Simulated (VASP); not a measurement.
Computed with PBE GGA, VASP's PBE PAW potentials (set 64) (plane waves; VASP).

A VASP calculation is set up with these files.

**KPOINTS**
```
Automatic mesh
0
Gamma
1 1 1
0 0 0
```

### POSCAR
```
Ga32As31
1
   11.5222104212    -0.0000000000    -0.0000000000
   -0.0000000000    11.5222104212     0.0000000000
    0.0000000000     0.0000000000    11.5222104212
Ga As
32 31
Direct
  0.5000000000   0.0000000000   0.0000000000
  0.7500000000   0.2500000000   0.0000000000
  0.7500000000   0.0000000000   0.2500000000
  0.0000000000   0.0000000000   0.0000000000
  0.2500000000   0.2500000000   0.0000000000
  0.5000000000   0.5000000000   0.0000000000
  0.7500000000   0.7500000000   0.0000000000
  0.2500000000   0.0000000000   0.2500000000
  0.4978500000   0.2461890000   0.2537800000
  0.7504130000   0.5041350000   0.2535160000
  0.5000000000   0.0000000000   0.5000000000
  0.7539450000   0.2542710000   0.4982430000
  0.7500000000   0.0000000000   0.7500000000
  0.0000000000   0.5000000000   0.0000000000
  0.2500000000   0.7500000000   0.0000000000
  0.0000000000   0.2500000000   0.2500000000
  0.2500000000   0.5000000000   0.2500000000
  0.5000000000   0.7500000000   0.2500000000
  0.0000000000   0.0000000000   0.5000000000
  0.2500000000   0.2500000000   0.5000000000
  0.5010740000   0.5041450000   0.5014650000
  0.7500000000   0.7500000000   0.5000000000
  0.2500000000   0.0000000000   0.7500000000
  0.5000000000   0.2500000000   0.7500000000
  0.7500000000   0.5000000000   0.7500000000
  0.0000000000   0.7500000000   0.2500000000
  0.0000000000   0.5000000000   0.5000000000
  0.2500000000   0.7500000000   0.5000000000
  0.0000000000   0.2500000000   0.7500000000
  0.2500000000   0.5000000000   0.7500000000
  0.5000000000   0.7500000000   0.7500000000
  0.0000000000   0.7500000000   0.7500000000
  0.6250000000   0.1250000000   0.1250000000
  0.8750000000   0.3750000000   0.1250000000
  0.8750000000   0.1250000000   0.3750000000
  0.1250000000   0.1250000000   0.1250000000
  0.3750000000   0.3750000000   0.1250000000
  0.6250000000   0.6250000000   0.1250000000
  0.8750000000   0.8750000000   0.1250000000
  0.3750000000   0.1250000000   0.3750000000
  0.8750000000   0.6250000000   0.3750000000
  0.6250000000   0.1250000000   0.6250000000
  0.8750000000   0.3750000000   0.6250000000
  0.8750000000   0.1250000000   0.8750000000
  0.1250000000   0.6250000000   0.1250000000
  0.3750000000   0.8750000000   0.1250000000
  0.1250000000   0.3750000000   0.3750000000
  0.3750000000   0.6250000000   0.3750000000
  0.6250000000   0.8750000000   0.3750000000
  0.1250000000   0.1250000000   0.6250000000
  0.3750000000   0.3750000000   0.6250000000
  0.6250000000   0.6250000000   0.6250000000
  0.8750000000   0.8750000000   0.6250000000
  0.3750000000   0.1250000000   0.8750000000
  0.6250000000   0.3750000000   0.8750000000
  0.8750000000   0.6250000000   0.8750000000
  0.1250000000   0.8750000000   0.3750000000
  0.1250000000   0.6250000000   0.6250000000
  0.3750000000   0.8750000000   0.6250000000
  0.1250000000   0.3750000000   0.8750000000
  0.3750000000   0.6250000000   0.8750000000
  0.6250000000   0.8750000000   0.8750000000
  0.1250000000   0.8750000000   0.8750000000
```

### INCAR
```
LREAL=Auto
SYSTEM=Ga32As31
NELM=100
ISIF=2
SIGMA=0.05   # width (eV)
NELECT=252.0
LWAVE=.TRUE.
PREC=Normal
EDIFFG=-0.03
NELMIN=4
ALGO=Fast   # Davidson, then RMM-DIIS
ISMEAR=0   # Gaussian
EDIFF=1E-5   # SCF stop (eV)
ENCUT=400   # plane-wave cut-off (eV)
ISYM=0
LCHARG=.FALSE.
GGA=PE   # PBE
NSW=60
LMAXMIX=4   # l cut-off of mixed one-centre charges
LASPH=.TRUE.   # aspherical one-centre terms
IBRION=2   # conjugate gradients
```

POTCAR, in this order: Ga As (PBE.64 set). Program: vasp_gam.

The cell is charged, with a uniform compensating background. The supercell is sampled at Γ alone, which is coarse: total energies, pressure and levels can be off, energies of defects by several tenths of an eV.

Task: Predict the energy per atom (σ→0).

Result: 
| Item | Value |
|---|---|
| energy per atom (σ→0) | -3.974 eV/atom |

OSZICAR:
```
...
RMM:   5    -0.250349920309E+03   -0.56603E-05   -0.54433E-05   250   0.129E-02
  14 F= -.25034992E+03 E0= -.25034992E+03  d E =-.751283E-02
       N       E                     dE             d eps       ncg     rms          rms(c)
DAV:   1    -0.250351348640E+03   -0.14340E-02   -0.29249E-02   328   0.323E-01    0.632E-02
RMM:   2    -0.250351494083E+03   -0.14544E-03   -0.19516E-03   316   0.817E-02    0.226E-02
RMM:   3    -0.250351524475E+03   -0.30392E-04   -0.32171E-04   335   0.328E-02    0.139E-02
RMM:   4    -0.250351524784E+03   -0.30864E-06   -0.38912E-05   223   0.123E-02
  15 F= -.25035152E+03 E0= -.25035152E+03  d E =-.160448E-02
```

The cell is a supercell with a defect, built from GaAs (zinc blende): vac_As, charge -1. The run is not spin-polarised, so no state with unpaired spins was tried.
